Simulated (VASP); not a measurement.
Output of a VASP run:

### OSZICAR
```
       N       E                     dE             d eps       ncg     rms          rms(c)
DAV:   1     0.229025486704E+03    0.22903E+03   -0.11905E+04   612   0.137E+03
DAV:   2     0.109039553108E+02   -0.21812E+03   -0.21289E+03   720   0.324E+02
DAV:   3    -0.874588018543E+01   -0.19650E+02   -0.19136E+02   774   0.104E+02
DAV:   4    -0.948935202239E+01   -0.74347E+00   -0.74242E+00   848   0.246E+01
DAV:   5    -0.949835574203E+01   -0.90037E-02   -0.90023E-02   744   0.236E+00    0.372E+00
DAV:   6    -0.934379076343E+01    0.15456E+00   -0.38956E-01   768   0.484E+00    0.244E+00
DAV:   7    -0.933734907827E+01    0.64417E-02   -0.15416E-01   766   0.219E+00    0.935E-01
DAV:   8    -0.933737036650E+01   -0.21288E-04   -0.20831E-02   664   0.138E+00    0.214E-01
DAV:   9    -0.933743738225E+01   -0.67016E-04   -0.21817E-03   682   0.387E-01    0.898E-02
DAV:  10    -0.933749424104E+01   -0.56859E-04   -0.24058E-04   640   0.137E-01    0.237E-02
DAV:  11    -0.933750131639E+01   -0.70753E-05   -0.29872E-05   758   0.347E-02    0.120E-02
DAV:  12    -0.933750129388E+01    0.22505E-07   -0.73106E-06   690   0.192E-02    0.255E-03
DAV:  13    -0.933750135891E+01   -0.65022E-07   -0.55811E-07   702   0.458E-03
   1 F= -.93375014E+01 E0= -.93375014E+01  d E =-.933750E+01
       N       E                     dE             d eps       ncg     rms          rms(c)
DAV:   1    -0.933751591529E+01   -0.14621E-04   -0.69008E-04   616   0.131E-01    0.791E-03
DAV:   2    -0.933751836734E+01   -0.24520E-05   -0.30273E-05   656   0.369E-02    0.343E-03
DAV:   3    -0.933751828650E+01    0.80843E-07   -0.61387E-07   762   0.733E-03
   2 F= -.93375183E+01 E0= -.93375183E+01  d E =-.169276E-04
       N       E                     dE             d eps       ncg     rms          rms(c)
DAV:   1    -0.933752776893E+01   -0.94016E-05   -0.61634E-03   620   0.391E-01    0.245E-02
DAV:   2    -0.933754858596E+01   -0.20817E-04   -0.26784E-04   654   0.109E-01    0.101E-02
DAV:   3    -0.933754752362E+01    0.10623E-05   -0.56429E-06   746   0.227E-02    0.788E-03
DAV:   4    -0.933754675271E+01    0.77091E-06   -0.10512E-06   840   0.141E-02    0.215E-03
DAV:   5    -0.933754677222E+01   -0.19501E-07   -0.20081E-07   396   0.574E-03
   3 F= -.93375468E+01 E0= -.93375468E+01  d E =-.454133E-04
```

File OUTCAR:
```
------------------------ aborting loop because EDIFF is reached ----------------------------------------
  FORCE on cell =-STRESS in cart. coord.  units (eV):
  Direction    XX          YY          ZZ          XY          YZ          ZX
  --------------------------------------------------------------------------------------
  Total        0.0241757      0.0241757      0.0287519     -0.0000000      0.0000000     -0.0000000
  in kB        0.3088582      0.3088582      0.3673206     -0.0000000      0.0000000     -0.0000000
  external PRESSURE =       0.3283457 kB  Pullay stress =       0.0000000 kB
  volume of cell :      125.41
      direct lattice vectors                 reciprocal lattice vectors
     2.269185992 -3.930345586  0.000000000     0.220343331 -0.127215276  0.000000000
     2.269185992  3.930345586 -0.000000000     0.220343331  0.127215276  0.000000000
    -0.000000000 -0.000000000  7.030729378     0.000000000  0.000000000  0.142232754
  FREE ENERGIE OF THE ION-ELECTRON SYSTEM (eV)
  ---------------------------------------------------
  free  energy   TOTEN  =        -9.3375467722 eV

  energy  without entropy=       -9.3375467722  energy(sigma->0) =       -9.33754677

 reached required accuracy - stopping structural energy minimisation
```
(Selected blocks of OUTCAR.)

**POSCAR**
```
PbI2
1
    2.2689134482    -3.9298735267     0.0000000000
    2.2689134482     3.9298735267     0.0000000000
    0.0000000000     0.0000000000     7.0324185534
Pb I
1 2
Direct
  0.0000000000   1.0000000000   0.0000000000
  0.3333330000   0.6666670000   0.2654387276
  0.6666670000   0.3333330000   0.7345612724
```

Problem. Write an INCAR and KPOINTS that could have produced this output.

Solution. Several could match; the one computed here: the input of the run itself, PBEsol GGA, plane waves, VASP's PBE PAW potentials (set 64).

**KPOINTS**
```
Automatic mesh
0
Gamma
6 6 3
0 0 0
```

### INCAR
```
# general
SYSTEM  = PbI2
PREC    = Accurate
ENCUT   = 520
LREAL   = .False.   # projection in real space or not
LASPH   = .True.

# electronic loop
EDIFF   = 1E-7
NELM    = 100   # most electronic steps
ALGO    = Normal
LMAXMIX = 4   # l cut-off of mixed one-centre charges

# smearing
ISMEAR  = 0   # Gaussian
SIGMA   = 0.05

# functional
GGA     = PS

# ions
IBRION  = 2
NSW     = 30   # most ionic steps
ISIF    = 4   # ions and shape, fixed volume
EDIFFG  = -0.01   # ionic stop

# output
LWAVE   = .False.
LCHARG  = .False.
```

POTCAR, in this order: Pb_d I (PBE.64 set). Program: vasp_std.

Without a dispersion term in the relaxation, distances and binding between the weakly bound layers, chains or molecules are unreliable, and so is what depends on them.

The compound is PbI2 in the 1T layered structure. This run relaxes it. Symmetry was kept, so distortions that lower it aren't found.
